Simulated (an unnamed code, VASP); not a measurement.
# SiSnH2: VASP beside the unnamed code, part 2 of 2

Wanted: the spread between two codes on one cell, functional and k mesh. Of the first pair: The structure shown is the start of the unnamed-code relaxation below; VASP solves that cell, so the two are compared at the walk's first step.

VASP 6.6.1 and the unnamed code.

So far: The structure; the unnamed code: relaxation, PBE; VASP: single point, PBE, start cell, pair 1.

## (3) VASP: single point, PBE, start cell, pair 1 (continued)

Level of this step: PBE; plane waves and PAW (Si, Sn_d, H) (VASP).

Numbers of over 12 decimals in the logs are rounded to 6 here.

From OUTCAR (step 3):

```text
ion  position               nearest neighbor table
   1  0.333  0.667  0.516-   3 1.39   2 2.49   2 2.49   2 2.49
   2  0.667  0.333  0.492-   4 1.68   1 2.49   1 2.49   1 2.49
   3  0.333  0.667  0.556-   1 1.39
   4  0.667  0.333  0.444-   2 1.68

  LATTYP: Found a hexagonal cell.
 ALAT       =     4.0736820000
 C/A-ratio  =     8.5917359283

 Subroutine GETGRP returns: Found  6 space group operations
 (whereof  6 operations were pure point group operations)

The static configuration has the point symmetry C_3v.

 Found      7 irreducible k-points:

   k-points           NKPTS =      7   k-points in BZ     NKDIM =      7   number of bands    NBANDS=     16

   dimension x,y,z NGX =    28 NGY =   28 NGZ =  240
   dimension x,y,z NGXF=    56 NGYF=   56 NGZF=  480

   ENCUT  =  400.0 eV  29.40 Ry    5.42 a.u.   6.64  6.64 57.08*2*pi/ulx,y,z

   NELECT =      20.0000    total number of electrons

 k-points in reciprocal lattice and weights: Automatic mesh
   0.00000000  0.00000000  0.00000000       0.028
   0.16666667 -0.00000000  0.00000000       0.167
   0.33333333 -0.00000000  0.00000000       0.167
   0.50000000  0.00000000  0.00000000       0.083
   0.16666667  0.16666667  0.00000000       0.167
   0.33333333  0.16666667  0.00000000       0.333
   0.33333333  0.33333333  0.00000000       0.056

 dipolmoment           0.000000      0.000000     -0.020817 electrons x Angstroem

 average (electrostatic) potential at core
       1 -92.2889       2-109.8931       3 -40.6260       4 -40.0912

 E-fermi :  -2.4702

 k-point     1 :       0.0000    0.0000    0.0000
  band No.  band energies     occupation
    ...
      6     -14.1279      2.00000
      7      -9.7984      2.00000
      8      -6.3719      2.00000
      9      -3.4164      2.00000
     10      -3.4164      2.00000
     11      -1.5240      0.00000
     12       0.0476      0.00000
     13       0.3251      0.00000
     14       0.3251      0.00000
     15       0.6804      0.00000
    ...

 k-point     2 :       0.1667   -0.0000    0.0000
  band No.  band energies     occupation
    ...
      6     -13.8363      2.00000
      7      -9.7568      2.00000
      8      -6.3876      2.00000
      9      -5.2693      2.00000
     10      -3.9738      2.00000
     11      -0.8637      0.00000
     12       0.2276      0.00000
     13       0.6299      0.00000
     14       1.1980      0.00000
     15       1.2590      0.00000
    ...

 k-point     3 :       0.3333   -0.0000    0.0000
  band No.  band energies     occupation
    ...
      6     -13.0139      2.00000
      7     -10.0036      2.00000
      8      -7.1113      2.00000
      9      -6.4151      2.00000
     10      -4.7275      2.00000
     11      -1.3448      0.00000
     12       0.3009      0.00000
     13       0.7140      0.00000
     14       1.7674      0.00000
     15       2.3839      0.00000
    ...

  Total        3.4868452      3.4868450      4.4645898     -0.0000000      0.0000000     -0.0000000
  in kB       11.1063240     11.1063234     14.2206429     -0.0000000      0.0000000     -0.0000000
  external PRESSURE =      12.1444301 kB  Pullay stress =       0.0000000 kB

  energy-cutoff  :      400.00
  volume of cell :      503.01
      direct lattice vectors                 reciprocal lattice vectors
     4.073682000  0.000000000  0.000000000     0.245478169  0.141726891  0.000000000
    -2.036841000  3.527912000  0.000000000     0.000000000  0.283453782  0.000000000
     0.000000000  0.000000000 35.000000000     0.000000000  0.000000000  0.028571429

 POSITION                                       TOTAL-FORCE (eV/Angst)
 -----------------------------------------------------------------------------------
      0.00000      2.35194     18.05847         0.000000      0.000000     -1.731560
      2.03684      1.17597     17.22693         0.000000      0.000000      0.155717
      0.00000      2.35194     19.45147        -0.000000     -0.000000      2.221309
      2.03684      1.17597     15.54853        -0.000000      0.000000     -0.645466
 -----------------------------------------------------------------------------------
    total drift:                               -0.000000     -0.000179      0.000293

  FREE ENERGIE OF THE ION-ELECTRON SYSTEM (eV)
  ---------------------------------------------------
  free  energy   TOTEN  =       -15.0098841062 eV

  energy  without entropy=      -15.0098841062  energy(sigma->0) =      -15.00988411

 vacuum level on the upper side and lower side of the slab         1.001         1.263

 total charge
# of ion       s       p       d       tot
------------------------------------------
    1        0.753   1.022   0.000   1.775
    2        1.104   1.506  10.020  12.630
    3        0.609   0.018   0.000   0.627
    4        0.532   0.010   0.000   0.542
--------------------------------------------------
tot          2.997   2.557  10.020  15.574

[... 3 further parts left out ...]
```

## (4) Comparison

Known differences besides the potentials themselves: the unnamed code cuts the interaction across the vacuum, VASP repeats the sheet with a dipole correction (LDIPOL); the cutoff is 420 eV in the unnamed code and 400 eV in VASP. Total energies have different zeros and are not compared.

Forces (eV/Å; atoms numbered as in POSCAR):

```tsv
atom	unnamed code x, y, z	VASP x, y, z
Si1	0.000, 0.000, -1.725	0.000, 0.000, -1.732
Sn2	0.000, 0.000, 0.169	0.000, 0.000, 0.156
H3	0.000, 0.000, 2.221	0.000, 0.000, 2.221
H4	0.000, 0.000, -0.665	0.000, 0.000, -0.645
```

The forces differ by 7.2 meV/Å r.m.s., which is 0.9 % of the r.m.s. force of 0.835 eV/Å (both taken over all components). Where the cell holds vacuum, a pressure given here is an average over it and none of the material.

## (5) the unnamed code: relaxation, PBE

This run makes the geometry at which the two programs are then compared.

The structure compared here is the end of the unnamed-code relaxation.

This is the run of step 2 again, met here at its other cell.

## (6) VASP: single point, PBE, relaxed cell, pair 2

The same cell, functional, mesh and smearing now go to VASP, with its own data sets.

Input file INCAR:

```
SYSTEM = SiSnH2
PREC = Accurate
ENCUT = 400
EDIFF = 1E-06
NELM = 120
ISMEAR = -1
SIGMA = 0.02
LREAL = .FALSE.
ALGO = Normal
GGA = PE
NBANDS = 16
LORBIT = 11
LWAVE = .FALSE.
LCHARG = .FALSE.
ISIF = 2
LDIPOL = .TRUE.
IDIPOL = 3
DIPOL = 0.5 0.5 0.502
LVHAR = .TRUE.
LASPH = .TRUE.
GGA_COMPAT = .FALSE.
EFERMI = MIDGAP
NELMDL = -8
```

Input file POSCAR:

```
SiSnH2
1.0
    4.3100881265      0.0000000000      0.0000000000
   -2.1550440633      3.7326458101      0.0000000000
    0.0000000000      0.0000000000     35.0000000000
Si Sn H
1 1 2
Direct
    0.3333333333      0.6666666667      0.5147153027
    0.6666666667      0.3333333333      0.4926563936
    0.3333333333      0.6666666667      0.5576400512
    0.6666666667      0.3333333333      0.4431425383
```

Input file KPOINTS:

```
Automatic mesh
0
Gamma
6 6 1
0 0 0
```

The projector-augmented-wave data sets are Si, Sn_d and H (PBE family, release 64).

Run with:

```
> mpirun -np 1 vasp_std
```

The program printed:

```text
[... set-up lines as in an earlier step ...]
 entering main loop
       N       E                     dE             d eps       ncg     rms          rms(c)
DAV:   1     0.880840118542E+02    0.88084E+02   -0.69498E+03   280   0.672E+02
DAV:   2    -0.862899500397E+01   -0.96713E+02   -0.94636E+02   280   0.195E+02
DAV:   3    -0.158852984647E+02   -0.72563E+01   -0.72428E+01   312   0.615E+01
DAV:   4    -0.160664546750E+02   -0.18116E+00   -0.18105E+00   320   0.127E+01
[...]
DAV:  24    -0.153204212051E+02   -0.63287E-05   -0.15787E-07   208   0.119E-03    0.256E-04
DAV:  25    -0.153204231336E+02   -0.19284E-05   -0.31065E-08   248   0.635E-04    0.889E-05
DAV:  26    -0.153204238369E+02   -0.70336E-06   -0.87796E-09   200   0.361E-04
   1 F= -.15320424E+02 E0= -.15320424E+02  d E =-.158477E-14
```

OUTCAR, selected parts (step 6):

```text
  Total       -0.1220602     -0.1220602     -0.1432614      0.0000000      0.0000000      0.0000000
  in kB       -0.3473071     -0.3473071     -0.4076325      0.0000000      0.0000000      0.0000000
  external PRESSURE =      -0.3674156 kB  Pullay stress =       0.0000000 kB

 POSITION                                       TOTAL-FORCE (eV/Angst)
 -----------------------------------------------------------------------------------
     -0.00000      2.48843     18.01504        -0.000000     -0.000000     -0.000084
      2.15504      1.24422     17.24297         0.000000      0.000000     -0.013787
     -0.00000      2.48843     19.51740        -0.000000     -0.000000     -0.000695
      2.15504      1.24422     15.50999        -0.000000     -0.000000      0.014566
 -----------------------------------------------------------------------------------
    total drift:                               -0.000002      0.000002      0.000543

  FREE ENERGIE OF THE ION-ELECTRON SYSTEM (eV)
  ---------------------------------------------------
  free  energy   TOTEN  =       -15.3204238369 eV

  energy  without entropy=      -15.3204238369  energy(sigma->0) =      -15.32042384

[... 1 part as in an earlier step ...]

[... 2 further parts left out ...]
[key lines of the parts left out:]
E-fermi :  -3.3741
```

## (7) Comparison

Compared:

```tsv
quantity	unnamed code	VASP	difference
gap on the k mesh (eV)	1.274	1.274	0.000
```

The largest component of a force difference here is 14 meV/Å. A gap on the mesh is an upper bound, since the band edges may lie between its points. Where the cell holds vacuum, a pressure given here is an average over it and none of the material.

## (8) Outcome

| Quantity | Value |
| --- | --- |
| r.m.s. force difference (single point, PBE, start cell, pair 1) | 0.86 % of the r.m.s. force |
| difference in gap on the k mesh (single point, PBE, relaxed cell, pair 2) | -2.6e-4 eV |

**Reading.** The r.m.s. force difference is 0.86 % of the r.m.s. force (single point, PBE, start cell, pair 1), within the 3 % picked in this series as the mark of a large difference. How closely two codes agree says nothing of how well the functional describes the real material.

[Lines on the potential files, build, host, timing and source positions are cut from VASP's logs without a mark.]

[Logs are printed without paths, hosts, clocks, repeated set-up lines and the standing remarks that a program may print on its own settings, such as how far it seeks lower states.]

[Hosts, paths, dates, database ids (printed as entryN), source tags and the programs' standing remarks are cut or masked in the printed files.]

[VASP runs that did not converge can be left out without a line of their own.]
